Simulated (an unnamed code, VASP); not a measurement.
# Cross-check of Sn2SeO between VASP and the unnamed code, part 2 of 2

One calculation is typed for both programs; each brings its own data sets. How far apart do they land? The cell is generated by rule, not measured, and may not be a known phase. The cell is taken from a series of runs on this material, whose earlier steps may have relaxed, scaled, displaced or heated it; both programs get it as it stands.

VASP 6.6.1 and the unnamed code.

So far. Step 6 (unnamed code: single point, PBEsol, pair 2): The run ends at a pressure of 4.77 GPa, with forces up to 1.2 eV/Å.

**7. VASP: single point, PBEsol, pair 2**

Level of this step: PBEsol; plane waves and PAW (Sn_d, Se, O); invented cell (VASP).

The same cell, functional, mesh and smearing now go to VASP, with its own data sets.

Contents of INCAR:

```
SYSTEM = Sn2SeO
PREC = Accurate
ENCUT = 600
EDIFF = 1E-06
NELM = 120
ISMEAR = 1
SIGMA = 0.2
LREAL = .FALSE.
ALGO = Normal
GGA = PS
NBANDS = 26
LORBIT = 11
LWAVE = .FALSE.
LCHARG = .FALSE.
ISIF = 2
LASPH = .TRUE.
GGA_COMPAT = .FALSE.
KPAR = 2
```

Contents of POSCAR:

```
Sn2SeO
1.0
    4.4371263411      0.0000000000      0.0000000000
    0.0000000000      4.4371263411      0.0000000000
    0.0000000000      0.0000000000      4.5707359328
Sn Se O
2 1 1
Direct
    0.4855294320      0.9579650258      0.2931417127
    0.0420349742      0.5144705680      0.7068582873
    0.9779362478      0.0220637522      0.0000000000
    0.4043831444      0.5956168556      0.0000000000
```

Contents of KPOINTS:

```
Automatic mesh
0
Gamma
12 12 12
0 0 0
```

Potentials, in the order of the species: Sn_d, Se and O (PBE family, release 64).

Run with:

```bash
mpirun -np 2 vasp_std
```

Numbers of over 12 decimals in the logs are rounded to 6 here.

Log:

```text
[banner, memory and clock lines left out]
running    2 mpi-ranks, on    1 nodes
[...]
[... a notice as in an earlier step ...]

 LDA part: xc-table for (Slater+PW92), standard interpolation
 POSCAR, INCAR and KPOINTS ok, starting setup
[...]
entering main loop
       N       E                     dE             d eps       ncg     rms          rms(c)
DAV:   1     0.399899314746E+03    0.39990E+03   -0.21842E+04 25036   0.233E+03
DAV:   2     0.390951343421E+02   -0.36080E+03   -0.35270E+03 25392   0.545E+02
DAV:   3    -0.188532017258E+02   -0.57948E+02   -0.56832E+02 30284   0.184E+02
DAV:   4    -0.217313575989E+02   -0.28782E+01   -0.28651E+01 28314   0.429E+01
[...]
DAV:  12    -0.192052079107E+02    0.37040E-05   -0.26186E-04 34426   0.120E-01    0.651E-03
DAV:  13    -0.192052106700E+02   -0.27593E-05   -0.29034E-05 29802   0.323E-02    0.776E-03
DAV:  14    -0.192052098046E+02    0.86543E-06   -0.80633E-06 25674   0.213E-02
   1 F= -.19205210E+02 E0= -.19207199E+02  d E =0.596617E-02
```

Hardware: 2 MPI ranks of AMD EPYC 7R43 (Zen 3), shared host.

OUTCAR, selected parts (step 7):

```text
  Total        3.4972374      3.4972374      1.1696406     -1.5750501     -1.5116070     -1.5116090
  in kB       62.2652835     62.2652835     20.8244387    -28.0424033    -26.9128542    -26.9128891
  external PRESSURE =      48.4516686 kB  Pullay stress =       0.0000000 kB

 POSITION                                       TOTAL-FORCE (eV/Angst)
 -----------------------------------------------------------------------------------
      2.15436      4.25061      1.33987        -0.471219     -0.553910      0.315059
      0.18651      2.28277      3.23086         0.553910      0.471219     -0.315059
      4.33923      0.09790      0.00000        -0.819173      0.819173      0.000000
      1.79430      2.64283      0.00000         0.736483     -0.736483      0.000000
 -----------------------------------------------------------------------------------
    total drift:                               -0.000142      0.000142     -0.000000

  FREE ENERGIE OF THE ION-ELECTRON SYSTEM (eV)
  ---------------------------------------------------
  free  energy   TOTEN  =       -19.2052098046 eV

  energy  without entropy=      -19.2111759783  energy(sigma->0) =      -19.20719853

[... 2 parts as in an earlier step ...]

[... 1 further part left out ...]
[key lines of the parts left out:]
E-fermi :   5.3568
```

The run ends at a pressure of 4.85 GPa, with forces up to 1.2 eV/Å.

**8. Comparison**

What differs besides the data sets and the points named for the pairs above, as far as they apply: the data sets hold 50 valence electrons in the unnamed code (on norm-conserving files, of PseudoDojo where its log says so) and 40 in VASP. Total energies have different zeros and are not compared.

Both answers:

```tsv
quantity	unnamed code	VASP	difference
pressure (GPa)	4.77	4.85	-0.08
```

Forces (eV/Å; atoms numbered as in POSCAR):

```tsv
atom	unnamed code x, y, z	VASP x, y, z
Sn1	-0.475, -0.562, 0.283	-0.471, -0.554, 0.315
Sn2	0.562, 0.475, -0.283	0.554, 0.471, -0.315
Se3	-0.819, 0.819, 0.000	-0.819, 0.819, 0.000
O4	0.732, -0.732, 0.000	0.736, -0.736, 0.000
```

The forces differ by 14 meV/Å r.m.s., which is 2.5 % of the r.m.s. force of 0.554 eV/Å (both taken over all components). Our record labels this cell a metal in the unnamed code alone; each run is judged by its own test, so with a small gap or wide smearing the label says little about the levels.

**9. VASP: single point, PBEsol, pair 3**

With cell and atoms fixed, the geometry can't cause a difference; cores, projectors, grids and the points listed under the comparison can.

INCAR is that of step 7.

Contents of POSCAR:

```
Sn2SeO
1.0
    4.4371263411      0.0000000000      0.0000000000
    0.0000000000      4.4371263411      0.0000000000
    0.0000000000      0.0000000000      4.5707359328
Sn Se O
2 1 1
Direct
    0.5000000000      0.9960369046      0.2931417127
    0.0000000000      0.5013642982      0.7068582873
    0.0000000000      0.0020801905      0.0000000000
    0.5000000000      0.5090148436      0.0000000000
```

KPOINTS is that of step 7.

Run with:

```bash
mpirun -np 2 vasp_std
```

Log:

```text
[... set-up lines as in an earlier step ...]
 entering main loop
       N       E                     dE             d eps       ncg     rms          rms(c)
DAV:   1     0.396437237935E+03    0.39644E+03   -0.21843E+04 27172   0.234E+03
DAV:   2     0.398248967317E+02   -0.35661E+03   -0.34877E+03 27416   0.543E+02
DAV:   3    -0.184469672139E+02   -0.58272E+02   -0.57077E+02 33354   0.181E+02
DAV:   4    -0.213409887463E+02   -0.28940E+01   -0.28787E+01 30494   0.425E+01
[...]
DAV:  13    -0.189403548652E+02    0.29181E-04   -0.15137E-04 36882   0.611E-02    0.114E-02
DAV:  14    -0.189403540593E+02    0.80584E-06   -0.40337E-05 27126   0.363E-02    0.705E-03
DAV:  15    -0.189403535946E+02    0.46474E-06   -0.30412E-06 18924   0.105E-02
   1 F= -.18940354E+02 E0= -.18940794E+02  d E =0.132058E-02
```

Parts of OUTCAR (step 9):

```text
  Total        0.0290083      0.0471407      0.0480101      0.0000000     -0.2967953      0.0000000
  in kB        0.5164680      0.8392990      0.8547780      0.0000000     -5.2841839      0.0000000
  external PRESSURE =       0.7368483 kB  Pullay stress =       0.0000000 kB

 POSITION                                       TOTAL-FORCE (eV/Angst)
 -----------------------------------------------------------------------------------
      2.21856      4.41954      1.33987         0.000000     -0.172638      0.026020
      0.00000      2.22462      3.23086         0.000000      0.059643     -0.028118
      0.00000      0.00923      0.00000         0.000000      0.060267      0.002371
      2.21856      2.25856      0.00000         0.000000      0.052728     -0.000273
 -----------------------------------------------------------------------------------
    total drift:                                0.000000     -0.000363      0.000048

  FREE ENERGIE OF THE ION-ELECTRON SYSTEM (eV)
  ---------------------------------------------------
  free  energy   TOTEN  =       -18.9403535946 eV

  energy  without entropy=      -18.9416741719  energy(sigma->0) =      -18.94079379

[... 1 part as in an earlier step ...]

[... 2 further parts left out ...]
[key lines of the parts left out:]
E-fermi :   5.4301
```

The run ends at a pressure of 0.07 GPa, with forces up to 0.17 eV/Å.

**10. The unnamed code: single point, PBEsol, pair 3**

The same cell, functional, mesh and smearing now go to the unnamed code, which takes its cutoff from its data sets.

The cell is taken from a series of runs on this material, whose earlier steps may have relaxed, scaled, displaced or heated it; both programs get it as it stands.

Contents of input.yaml:

```yaml
crystal:
  lattice:
    - [4.4371263411, 0.0, 0.0]
    - [0.0, 4.4371263411, 0.0]
    - [0.0, 0.0, 4.5707359328]
  atoms:
    - { symbol: Sn, position: [0.5, -0.0039630954, 0.2931417127] }
    - { symbol: Sn, position: [0.0, 0.5013642982, 0.7068582873] }
    - { symbol: Se, position: [0.0, 0.0020801905, 0.0] }
    - { symbol: O, position: [0.5, 0.5090148436, 0.0] }
kpoints:
  mp_grid: { grid: [12, 12, 12] }
hamiltonian:
  xc: pbesol
  pseudopotentials: { kind: nc, accuracy: standard }
scf:
  occupations: { method: methfessel_paxton, width: 0.2 }
output:
  forces: true
  stress: true
  eigenvalues: true
```

Run with:

```bash
dft run input.yaml --threads 8 --pin off --max-ram 14336MiB --backend cpu --events-out ev --progress --plain --runs-dir out
```

Log:

```text
[...]
Crystal: 4 atoms, lattice volume = 89.989 Å³
Basis set: ecut = 1170.089609 eV, 8201 PW (Γ), exchange–correlation on 100×100×108 points (8 copies of the dense FFT grid, shifted against one another)
Bands: 30, of which v1, the nominal top of the filled ones, is band 25 counted from 1 (24 counted from 0)
Symmetry: 2 space group operations
[...]
k-point 0: bands = [... 21 lower, 7.5182, 7.6510, 7.6707, 7.9603, 10.6737, 12.6430, 12.6639, 12.8580, ... 1 higher]
  k-point 1: bands = [... 21 lower, 7.4925, 7.6491, 7.6666, 8.0133, 10.6131, 12.2282, 12.2300, 12.6783, ... 1 higher]
  k-point 2: bands = [... 21 lower, 7.4211, 7.6418, 7.6554, 8.1697, 10.3949, 11.5754, 11.5792, 12.3339, ... 1 higher]
  k-point 517: bands = [... 21 lower, 5.8705, 5.8831, 8.4671, 8.4684, 11.2178, 12.2258, 13.9900, 15.1174, ... 1 higher]
[key lines of the parts left out:]
SCF converged after 10 iterations
Free energy (F): -8024.126822 eV
Fermi energy:    8.963879 eV
P = ⅓ Tr σ = 0.0212 GPa (0.212 kbar)
```

The job ended after 57 s (8 threads of Arm Neoverse V2, shared host; peak memory 3.4 GiB).

The run ends at a pressure of 0.02 GPa, with forces up to 0.17 eV/Å.

**11. Comparison**

What differs besides the data sets and the points named for the pairs above, as far as they apply: the data sets hold 50 valence electrons in the unnamed code (on norm-conserving files, of PseudoDojo where its log says so) and 40 in VASP. Total energies have different zeros and are not compared.

Compared:

```tsv
quantity	unnamed code	VASP	difference
pressure (GPa)	0.02	0.07	-0.05
```

Forces (eV/Å; atoms numbered as in POSCAR):

```tsv
atom	unnamed code x, y, z	VASP x, y, z
Sn1	0.000, -0.172, -0.002	0.000, -0.173, 0.026
Sn2	0.000, 0.059, 0.000	0.000, 0.060, -0.028
Se3	0.000, 0.060, 0.002	0.000, 0.060, 0.002
O4	0.000, 0.052, 0.000	0.000, 0.053, 0.000
```

The forces differ by 12 meV/Å r.m.s., which is 19.8 % of the r.m.s. force of 0.059 eV/Å (both taken over all components).

**12. Results**

| Property | Result |
| --- | --- |
| r.m.s. force difference (single point, PBEsol, pair 1) | 3.1 % of the r.m.s. force |
| r.m.s. force difference (single point, PBEsol, pair 2) | 2.5 % of the r.m.s. force |
| r.m.s. force difference (single point, PBEsol, pair 3) | 12 meV/Å |

**Reading.** The r.m.s. force difference is 3.1 % of the r.m.s. force (single point, PBEsol, pair 1), at about the 3 % picked in this series as the mark of a large difference. The data sets hold unlike numbers of valence electrons (50 in the unnamed code and 40 in VASP), so part of the differences may come from the potentials. Single point, PBEsol, pair 1, VASP with the data sets Sn_sv_GW, Se and O: r.m.s. force difference goes from 14 to 7.4 meV/Å; the difference in pressure goes from -0.073 to 0.45 GPa. What causes the difference of the single point, PBEsol, pair 2 pair stays open here. 3 further pairs of this series are not shown here. Such differences can come from data sets, numerical settings and the points named under the comparisons, not from the functional's error against experiment.

[Lines on the potential files, build, host, timing and source positions are cut from VASP's logs without a mark.]

[Logs are printed without paths, hosts, clocks, repeated set-up lines and the standing remarks that a program may print on its own settings, such as how far it seeks lower states.]

[Hosts, paths, dates, database ids (printed as entryN), source tags and the programs' standing remarks are cut or masked in the printed files.]

[VASP runs that did not converge can be left out without a line of their own.]
